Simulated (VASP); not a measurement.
OSZICAR of a VASP run on LaTe2 (space group P4/nmm):

### OSZICAR
```
       N       E                     dE             d eps       ncg     rms          rms(c)
DAV:   1     0.398028656510E+03    0.39803E+03   -0.11715E+04   648   0.126E+03
DAV:   2     0.537038322875E+02   -0.34432E+03   -0.33974E+03   928   0.322E+02
DAV:   3    -0.251659621721E+02   -0.78870E+02   -0.77153E+02  1030   0.159E+02
DAV:   4    -0.328569242292E+02   -0.76910E+01   -0.74425E+01  1215   0.542E+01
DAV:   5    -0.334644305097E+02   -0.60751E+00   -0.59328E+00  1040   0.129E+01    0.871E+00
DAV:   6    -0.333238689736E+02    0.14056E+00   -0.21560E+00  1264   0.949E+00    0.551E+00
DAV:   7    -0.333068305187E+02    0.17038E-01   -0.51566E-01  1032   0.345E+00    0.195E+00
DAV:   8    -0.333051965499E+02    0.16340E-02   -0.45472E-02  1192   0.159E+00    0.766E-01
DAV:   9    -0.333038767228E+02    0.13198E-02   -0.15807E-02  1080   0.531E-01    0.206E-01
DAV:  10    -0.333040304077E+02   -0.15368E-03   -0.16024E-03  1176   0.264E-01    0.754E-02
DAV:  11    -0.333040341109E+02   -0.37032E-05   -0.17579E-04  1272   0.796E-02    0.327E-02
DAV:  12    -0.333040501842E+02   -0.16073E-04   -0.62831E-05  1184   0.410E-02    0.837E-03
DAV:  13    -0.333040517312E+02   -0.15471E-05   -0.10747E-05   920   0.144E-02    0.596E-03
DAV:  14    -0.333040524221E+02   -0.69084E-06   -0.50095E-06   736   0.905E-03
   1 F= -.33304052E+02 E0= -.33264480E+02  d E =-.791445E-01
```

**Question.** Which electronic solver shows in the log?

**Answer.** It is blocked Davidson (ALGO = Normal, or the opening steps of other solvers). The INCAR had ALGO = Normal.

**Question.** Can the final energy be trusted as converged?

**Answer.** The run converged. It stopped with EDIFF = 1E-6, NELM = 100 (PBEsol GGA, plane waves, VASP's PBE PAW potentials (set 64)).

The structure comes from a measured LaTe2 entry of the Crystallography Open Database, whose conditions weren't checked. The cell was not relaxed at this level.
